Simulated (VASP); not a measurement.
# LaP (Pm-3m) in VASP: notebook

Runs on LaP. Level: PBEsol. Tasks: single point.

Everything below comes from runs of VASP 6.6.1. Logs are shortened: lines on timing, memory, paths and dates and some standing lists are left out, and cuts for length are marked.

## (1) The cell of the first run

Symmetry: Pm-3m, No. 221, cubic system. The conventional cell has a = 3.588 Å, b = 3.588 Å, c = 3.588 Å, α = 90.00°, β = 90.00°, γ = 90.00°. Within 4.1 Å of La (site symmetry m-3m) lie 8 P at 3.11 Å and 6 La at 3.59 Å. Within 4.1 Å of P (site symmetry m-3m) lie 8 La at 3.11 Å and 6 P at 3.59 Å.

## (2) Single point, PBEsol

File INCAR:

```
PREC = Accurate
ENCUT = 500
EDIFF = 1E-6
ISMEAR = 0
SIGMA = 0.1
LREAL = False
LASPH = True
NELM = 200
ALGO = Normal
ISIF = 2
LWAVE = False
LCHARG = False
GGA = PS
NBANDS = 15
GGA_COMPAT = False
LMAXMIX = 6
```

File KPOINTS:

```
regular mesh
0
Gamma
  12 12 12
```

File POSCAR:

```
LaP
1.0
    3.5884647994      0.0000000000      0.0000000000
    0.0000000000      3.5884647994      0.0000000000
    0.0000000000      0.0000000000      3.5884647994
La P
1 1
Direct
    0.0000000000      0.0000000000      0.0000000000
    0.5000000000      0.5000000000      0.5000000000
```

Potentials or basis: VASP PAW PBE potentials, release 64 (La, P).

The run is started by

```console
> cat potpaw_PBE.64/La/POTCAR potpaw_PBE.64/P/POTCAR > POTCAR
> mpirun -np 1 vasp_std > vasp.out
```

OUTCAR:

```text
PREC = Accurate
   ENCUT = 500
   EDIFF = 1E-6
   ISMEAR = 0
   LREAL = False
   LASPH = True
   NELM = 200
   ISIF = 2
   GGA = PS

 ion  position               nearest neighbor table
   1  0.000  0.000  0.000-   2 3.11   2 3.11   2 3.11   2 3.11   2 3.11   2 3.11   2 3.11   2 3.11

   2  0.500  0.500  0.500-   1 3.11   1 3.11   1 3.11   1 3.11   1 3.11   1 3.11   1 3.11   1 3.11

  LATTYP: Found a simple cubic cell.
 ALAT       =     3.5884647994

  Lattice vectors:

 A1 = (   3.5884647994,   0.0000000000,   0.0000000000)
 A2 = (   0.0000000000,   3.5884647994,   0.0000000000)
 A3 = (   0.0000000000,   0.0000000000,   3.5884647994)

Analysis of symmetry for initial positions (statically):
=====================================================================
 Subroutine PRICEL returns:
 Original cell was already a primitive cell.

 Routine SETGRP: Setting up the symmetry group for a
 simple cubic supercell.

 Subroutine GETGRP returns: Found 48 space group operations
 (whereof 48 operations were pure point group operations)
 out of a pool of 48 trial point group operations.

The static configuration has the point symmetry O_h .

Analysis of symmetry for dynamics (positions and initial velocities):
=====================================================================
 Subroutine PRICEL returns:
 Original cell was already a primitive cell.

 Routine SETGRP: Setting up the symmetry group for a
 simple cubic supercell.

 Subroutine GETGRP returns: Found 48 space group operations
 (whereof 48 operations were pure point group operations)
 out of a pool of 48 trial point group operations.

The dynamic configuration has the point symmetry O_h .

 Subroutine INISYM returns: Found 48 space group operations
 (whereof 48 operations are pure point group operations),
 and found     1 'primitive' translations

----------------------------------------------------------------------------------------

                                     Primitive cell

  volume of cell :      46.2089

  direct lattice vectors                    reciprocal lattice vectors
     3.588464799  0.000000000  0.000000000     0.278670701  0.000000000  0.000000000
     0.000000000  3.588464799  0.000000000     0.000000000  0.278670701  0.000000000
     0.000000000  0.000000000  3.588464799     0.000000000  0.000000000  0.278670701

  length of vectors
     3.588464799  3.588464799  3.588464799     0.278670701  0.278670701  0.278670701

  position of ions in fractional coordinates (direct lattice)
     0.000000000  0.000000000  0.000000000
     0.500000000  0.500000000  0.500000000

  ion indices of the primitive-cell ions
[... 89 lines left out ...]
   EFERMI =   0.00;   METHOD = LEGACY
   ISMEAR =     0;   SIGMA  =   0.10  broadening in eV -4-tet -1-fermi 0-gaus
   EFERMI_NEDOS =   21; number of points for ismear=-14 and -15
   IALGO  =     38    algorithm
   IMIX   =      4    mixing-type and parameters
     AMIX     =   0.40;   BMIX     =  1.00
     AMIX_MAG =   1.60;   BMIX_MAG =  1.00
  volume/ion in A,a.u.               =      23.10       155.92
  Fermi-wavevector in a.u.,A,eV,Ry     =   1.149581  2.172393 17.980586  1.321536
  Thomas-Fermi vector in A             =   2.286250
   LORBIT       =      0    0 simple, 1 ext, 2 COOP (PROOUT), +10 PAW based schemes
   GGA     = PS    functional components
   LHFCALC =     F    Hartree Fock is set to
   AEXX    =    0.0000 exact exchange contribution
   IVDW    =     0    specifies the selected vdW correction
   LEPSILON=     F    determine dielectric tensor
   LRPA    =     F    only Hartree local field effects (RPA)
 non-spin polarized calculation
 Gauss-broadening in eV      SIGMA  =   0.10
  energy-cutoff  :      500.00
  volume of cell :       46.21
 maximum number of plane-waves:      1208
 NGX is ok and might be reduce to    28
   NGX = 13   NGY = 13   NGZ = 13

 number of electron      16.0000000 magnetization

 Free energy of the ion-electron system (eV)
  ---------------------------------------------------
  ext. energy  EPLUGINS =         0.00000000
  ---------------------------------------------------
  free energy    TOTEN  =       -13.57379358 eV

  energy without entropy =      -13.56970663  energy(sigma->0) =      -13.57175010

 E-fermi :   8.8075     XC(G=0): -10.6901

 val. band max:        8.8052204771   @ k =   0.2500   0.0833   0.0000
 cond. band min:       8.8926225843   @ k =   0.5000   0.5000   0.0000
 fundamental gap:      0.0874021072
 Fermi energy:         8.8074981154

 k-point     1 :       0.0000    0.0000    0.0000
  band No.  band energies     occupation
      1     -23.5588      2.00000
      2      -6.8119      2.00000
      3      -6.8119      2.00000
      4      -6.8119      2.00000
      5      -1.3612      2.00000
      6       7.8908      2.00000
      7       7.8908      2.00000
      8       9.0978      0.00004
      9       9.0978      0.00004
     10       9.0978      0.00004
     11      11.3698      0.00000
     12      11.3698      0.00000
     13      11.3698      0.00000
     14      11.7195      0.00000
[... 401 lines left out ...]
      2      -7.8493      2.00000
      3      -7.5771      2.00000
      4      -6.5865      2.00000
      5      -0.1334      2.00000
      6       6.1892      2.00000
      7       7.1716      2.00000
      8       8.6977      1.87950
      9       9.6169      0.00000
     10      11.0928      0.00000
     11      11.2297      0.00000
     12      11.2547      0.00000
     13      11.4209      0.00000
     14      11.5923      0.00000
     15      11.7139      0.00000

 [... further k-points ...]

------------------------ aborting loop because EDIFF is reached ----------------------------------------

  FORCE on cell =-STRESS in cart. coord.  units (eV):
  Direction    XX          YY          ZZ          XY          YZ          ZX
  --------------------------------------------------------------------------------------
  -------------------------------------------------------------------------------------
  Total       -0.0044081     -0.0044081     -0.0044081     -0.0000000      0.0000000     -0.0000000
  in kB       -0.1528386     -0.1528386     -0.1528386     -0.0000000      0.0000000     -0.0000000
  external PRESSURE =      -0.1528386 kB  Pullay stress =       0.0000000 kB

 VOLUME and BASIS-vectors are now :
 -----------------------------------------------------------------------------
  energy-cutoff  :      500.00
  volume of cell :       46.21
      direct lattice vectors                 reciprocal lattice vectors
     3.588464799  0.000000000  0.000000000     0.278670701  0.000000000  0.000000000
     0.000000000  3.588464799  0.000000000     0.000000000  0.278670701  0.000000000
     0.000000000  0.000000000  3.588464799     0.000000000  0.000000000  0.278670701

 POSITION                                       TOTAL-FORCE (eV/Angst)
 -----------------------------------------------------------------------------------
      0.00000      0.00000      0.00000         0.000000      0.000000      0.000000
      1.79423      1.79423      1.79423         0.000000      0.000000      0.000000
 -----------------------------------------------------------------------------------
    total drift:                               -0.000000      0.000000      0.000000

  FREE ENERGIE OF THE ION-ELECTRON SYSTEM (eV)
  ---------------------------------------------------
  free  energy   TOTEN  =       -13.5737935755 eV

  energy  without entropy=      -13.5697066263  energy(sigma->0) =      -13.57175010
```

OSZICAR:

```text
N       E                     dE             d eps       ncg     rms          rms(c)
DAV:   1     0.117102243103E+03    0.11710E+03   -0.56135E+03  2576   0.141E+03
DAV:   2    -0.228971774458E+01   -0.11939E+03   -0.10786E+03  3022   0.206E+02
DAV:   3    -0.132854085393E+02   -0.10996E+02   -0.10483E+02  3679   0.902E+01
DAV:   4    -0.137924989767E+02   -0.50709E+00   -0.50147E+00  4406   0.149E+01
DAV:   5    -0.138161015819E+02   -0.23603E-01   -0.23589E-01  3507   0.293E+00    0.410E+00
DAV:   6    -0.135983126190E+02    0.21779E+00   -0.83479E-01  4402   0.492E+00    0.259E+00
DAV:   7    -0.135784707157E+02    0.19842E-01   -0.32729E-02  4185   0.178E+00    0.132E+00
DAV:   8    -0.135733118235E+02    0.51589E-02   -0.12756E-02  3743   0.111E+00    0.218E-01
DAV:   9    -0.135736518426E+02   -0.34002E-03   -0.33854E-03  4665   0.577E-01    0.842E-02
DAV:  10    -0.135736913158E+02   -0.39473E-04   -0.55760E-04  4595   0.189E-01    0.489E-02
DAV:  11    -0.135737765738E+02   -0.85258E-04   -0.39411E-04  3348   0.135E-01    0.160E-02
DAV:  12    -0.135737865793E+02   -0.10006E-04   -0.74210E-05  4855   0.568E-02    0.150E-02
DAV:  13    -0.135737937787E+02   -0.71994E-05   -0.58069E-05  3340   0.478E-02    0.970E-03
DAV:  14    -0.135737935755E+02    0.20325E-06   -0.36502E-06  3568   0.209E-02
   1 F= -.13573794E+02 E0= -.13571750E+02  d E =-.408695E-02
```

Wall time 67 s (1 thread of Intel Xeon 8481C, shared host); peak memory 0.21 GiB.

What came out:

| Quantity | Value |
| --- | --- |
| Free energy | -13.5738 eV |
| Pressure | 0.0 GPa |
| Band gap on the k mesh | zero (bands 8 and 9 overlap by 0.61 eV) |

Caveat: the PAW data sets were made with another functional, which shifts forces and pressure a little; spin-orbit coupling is left out, which moves the levels of the heavy elements.

## (3) Single point, PBEsol

This run uses another cell than the first one, of 18.19 Å³/atom.

File INCAR:

```
PREC     = Accurate       # precision mode
ENCUT    = 500            # plane-wave cutoff, eV
EDIFF    = 1E-6           # SCF threshold, eV
ISMEAR   = 0              # smearing method
SIGMA    = 0.1            # smearing width, eV
LREAL    = F              # projectors in reciprocal space
LASPH    = T              # aspherical terms in the spheres
NELM     = 200            # most SCF steps
ALGO     = Normal         # electronic algorithm
ISIF     = 2              # what is computed and relaxed
LWAVE    = F              # write WAVECAR
LCHARG   = T              # write CHGCAR
GGA      = PS             # functional
LELF     = T              # ELF
LVHAR    = T            
NBANDS   = 15             # bands
GGA_COMPAT= F            
LMAXMIX  = 6              # l up to which the mixer works
```

File KPOINTS:

```
Automatic mesh
0
Gamma
  12 12 12
```

File POSCAR:

```
LaP
1.0
    3.3136630003      0.0000000000      0.0000000000
    0.0000000000      3.3136630003      0.0000000000
    0.0000000000      0.0000000000      3.3136630003
La P
1 1
Direct
    0.0000000000      0.0000000000      0.0000000000
    0.5000000000      0.5000000000      0.5000000000
```

Potentials or basis: VASP PAW PBE potentials, release 64 (La, P).

The run is started by

```console
> cat potpaw_PBE.64/La/POTCAR potpaw_PBE.64/P/POTCAR > POTCAR
> mpirun -np 1 vasp_std > vasp.out
```

Wall time 20 s (1 thread of Intel Xeon (Emerald Rapids), shared host); peak memory 0.19 GiB.

Results (log left out):

| Quantity | Value |
| --- | --- |
| Free energy | -12.8070 eV |
| Pressure | 30.0 GPa |
| Band gap on the k mesh | zero (bands 8 and 9 overlap by 1.33 eV) |

Levels at points of the mesh, in eV from the Fermi level:
```csv
k point,band 4,band 5,band 6,band 7,band 8,band 9,band 10,band 11,band 12,band 13
"(0.00, 0.00, 0.00)",-14.84,-10.80,-1.62,-1.62,0.71,0.71,0.71,3.33,3.33,3.33
"(0.50, 0.00, 0.00)",-14.51,-7.75,-4.70,-1.19,-1.19,0.01,1.74,3.20,3.33,3.33
"(0.50, 0.50, 0.00)",-14.25,-10.05,-1.50,-1.50,0.17,0.40,2.53,2.53,3.40,3.40
"(0.50, 0.50, 0.50)",-16.26,-8.14,-5.32,-5.32,-5.32,3.53,3.53,3.53,4.01,4.01
```

Caveat: the cell stands under pressure; the PAW data sets were made with another functional, which shifts forces and pressure a little; spin-orbit coupling is left out, which moves the levels of the heavy elements.

## (4) Single point, PBEsol

This run uses another cell than the first one, of 21.90 Å³/atom.

File INCAR:

```
PREC = Accurate
ENCUT = 500
EDIFF = 1E-6
ISMEAR = 0
SIGMA = 0.1
LREAL = F
LASPH = T
NELM = 200
ALGO = Normal
ISIF = 2
LWAVE = F
LCHARG = F
GGA = PS
NBANDS = 15
GGA_COMPAT = F
LMAXMIX = 6
```

File KPOINTS:

```
regular mesh
0
Gamma
  12 12 12
```

File POSCAR:

```
LaP
1.0
    3.5247239264      0.0000000000      0.0000000000
    0.0000000000      3.5247239264      0.0000000000
    0.0000000000      0.0000000000      3.5247239264
La P
1 1
Direct
    0.0000000000      0.0000000000      0.0000000000
    0.5000000000      0.5000000000      0.5000000000
```

The run is started by

```console
> cat potpaw_PBE.64/La/POTCAR potpaw_PBE.64/P/POTCAR > POTCAR
> mpirun -np 1 vasp_std > vasp.out
```

Run time: 80 s. Hardware: 1 thread of Intel Xeon 8481C, shared host; peak memory 0.21 GiB.

The run converged. Its results:

| Item | Value |
| --- | --- |
| Free energy | -13.5386 eV |
| Pressure | 4.8 GPa |
| Band gap on the k mesh | zero (bands 8 and 9 overlap by 0.68 eV) |

Levels at points of the mesh, in eV from the Fermi level:
```
           k point  band 5  band 6  band 7  band 8  band 9  band 10  band 11  band 12
(0.00, 0.00, 0.00)  -10.32   -1.05   -1.05    0.37    0.37     0.37     2.74     2.74
(0.50, 0.00, 0.00)   -8.24   -4.30   -0.95   -0.95    0.20     1.81     2.59     2.73
(0.50, 0.50, 0.00)   -9.35   -1.69   -1.69    0.10    0.39     2.43     2.43     2.71
(0.50, 0.50, 0.50)   -8.02   -4.34   -4.34   -4.34    2.81     2.81     2.81     3.19
```

Caveat: the cell stands under pressure; the PAW data sets were made with another functional, which shifts forces and pressure a little; spin-orbit coupling is left out, which moves the levels of the heavy elements.

## (5) The runs side by side

| cell | gap on the mesh (eV) | pressure (GPa) |
| --- | --- | --- |
| a = 3.588 Å, 2 atoms | none | 0.0 |
| a = 3.314 Å, 2 atoms | none | 30.0 |
| a = 3.525 Å, 2 atoms | none | 4.8 |

Alike in all rows: task single point; level PBEsol; potentials or basis VASP PAW PBE potentials, release 64 (La, P); no spin polarisation; k mesh 12 × 12 × 12; cutoff (eV) 500; smearing gaussian 0.1 eV.

Caveats: the PAW data sets were made with another functional, which shifts forces and pressure a little; spin-orbit coupling is left out, which moves the levels of the heavy elements; the cell stands under pressure (at least some runs).

Absolute energies hang on the potentials; compare differences alone.

The gap in the log of VASP goes by the Fermi energy; the results here count the filled bands.